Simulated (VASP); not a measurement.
Computed with r2SCAN meta-GGA, VASP's PBE PAW potentials (set 64) (plane waves; VASP 6.6.1).

The input files of a VASP run:

INCAR:
```
# general
SYSTEM =BP
PREC   =Accurate
ENCUT  =600
LREAL  =.False.
LASPH  =.True.   # aspherical one-centre terms

# electronic loop
EDIFF  =1E-7
NELM   =100   # most electronic steps
ALGO   =Normal   # blocked Davidson
LMIXTAU=.True.

# smearing
ISMEAR =0   # Gaussian
SIGMA  =0.05   # width (eV)

# functional
METAGGA=R2SCAN

# ions
ISIF   =2   # forces and stress, cell fixed

# output
LWAVE  =.False.
LCHARG =.False.
```

KPOINTS:
```
Automatic mesh
0
Gamma
10 10 10
0 0 0
```

**POSCAR**
```
BP
1
    0.0000000000     2.2659876387     2.2886475151
    2.2659876387     0.0000000000     2.2886475151
    2.2659876387     2.2659876387     0.0000000000
B P
1 1
Direct
  0.0000000000   0.0000000000   0.0000000000
  0.2500000000   0.2500000000   0.2500000000
```

POTCAR, in this order: B P (PBE.64 set). Program: vasp_std.

Output of the run:

OSZICAR:
```
       N       E                     dE             d eps       ncg     rms          rms(c)
DAV:   1     0.822118641174E+01    0.82212E+01   -0.46204E+03  1632   0.104E+03
DAV:   2    -0.188216465001E+02   -0.27043E+02   -0.26057E+02  2432   0.122E+02
DAV:   3    -0.191659990832E+02   -0.34435E+00   -0.34435E+00  2048   0.178E+01
DAV:   4    -0.191666677522E+02   -0.66867E-03   -0.66867E-03  2560   0.810E-01
DAV:   5    -0.191666683436E+02   -0.59137E-06   -0.59137E-06  2016   0.173E-02    0.785E+00
DAV:   6    -0.172794411472E+02    0.18872E+01   -0.12745E+00  2440   0.809E+00    0.481E+00
DAV:   7    -0.171619255305E+02    0.11752E+00   -0.45898E-01  1664   0.478E+00    0.122E+00
DAV:   8    -0.171788502723E+02   -0.16925E-01   -0.21990E-01  1784   0.463E+00    0.535E-01
DAV:   9    -0.172780707068E+02   -0.99220E-01   -0.15742E-02  1992   0.122E+00    0.316E-01
DAV:  10    -0.172842811239E+02   -0.62104E-02   -0.90314E-04  2192   0.319E-01    0.281E-01
DAV:  11    -0.173106701124E+02   -0.26389E-01   -0.73492E-03  1632   0.104E+00    0.617E-02
DAV:  12    -0.173112066513E+02   -0.53654E-03   -0.23904E-03  2328   0.536E-01    0.509E-02
DAV:  13    -0.173112021516E+02    0.44997E-05   -0.14160E-05  1840   0.378E-02    0.576E-02
DAV:  14    -0.173114022005E+02   -0.20005E-03   -0.11046E-04  1880   0.120E-01    0.214E-02
DAV:  15    -0.173114105537E+02   -0.83532E-05   -0.38628E-06  2312   0.195E-02    0.144E-02
DAV:  16    -0.173114267678E+02   -0.16214E-04   -0.59216E-06  1688   0.311E-02    0.106E-02
DAV:  17    -0.173114274144E+02   -0.64667E-06   -0.11580E-07  2336   0.410E-03    0.786E-03
DAV:  18    -0.173114268587E+02    0.55571E-06   -0.86077E-08   928   0.353E-03    0.427E-03
DAV:  19    -0.173114271127E+02   -0.25395E-06   -0.40757E-08   816   0.265E-03    0.179E-03
DAV:  20    -0.173114269471E+02    0.16553E-06   -0.18264E-08   816   0.127E-03    0.102E-03
DAV:  21    -0.173114269289E+02    0.18247E-07   -0.28026E-09   816   0.594E-04
   1 F= -.17311427E+02 E0= -.17311427E+02  d E =-.132848E-14
```

### OUTCAR
```
------------------------ aborting loop because EDIFF is reached ----------------------------------------
  FORCE on cell =-STRESS in cart. coord.  units (eV):
  Direction    XX          YY          ZZ          XY          YZ          ZX
  --------------------------------------------------------------------------------------
  Total       -0.1003674     -0.1003674     -0.5255995      0.0000000      0.0000000      0.0000000
  in kB       -6.8419416     -6.8419416    -35.8295629      0.0000000      0.0000000      0.0000000
  external PRESSURE =     -16.5044820 kB  Pullay stress =       0.0000000 kB
  volume of cell :       23.50
      direct lattice vectors                 reciprocal lattice vectors
     0.000000000  2.265987639  2.288647515    -0.220654337  0.220654337  0.218469641
     2.265987639  0.000000000  2.288647515     0.220654337 -0.220654337  0.218469641
     2.265987639  2.265987639  0.000000000     0.220654337  0.220654337 -0.218469641
  FREE ENERGIE OF THE ION-ELECTRON SYSTEM (eV)
  ---------------------------------------------------
  free  energy   TOTEN  =       -17.3114269289 eV

  energy  without entropy=      -17.3114269289  energy(sigma->0) =      -17.31142693
```
(Selected blocks of OUTCAR.)

The compound is BP in the zinc blende structure. This cell was strained or had an atom moved on purpose.
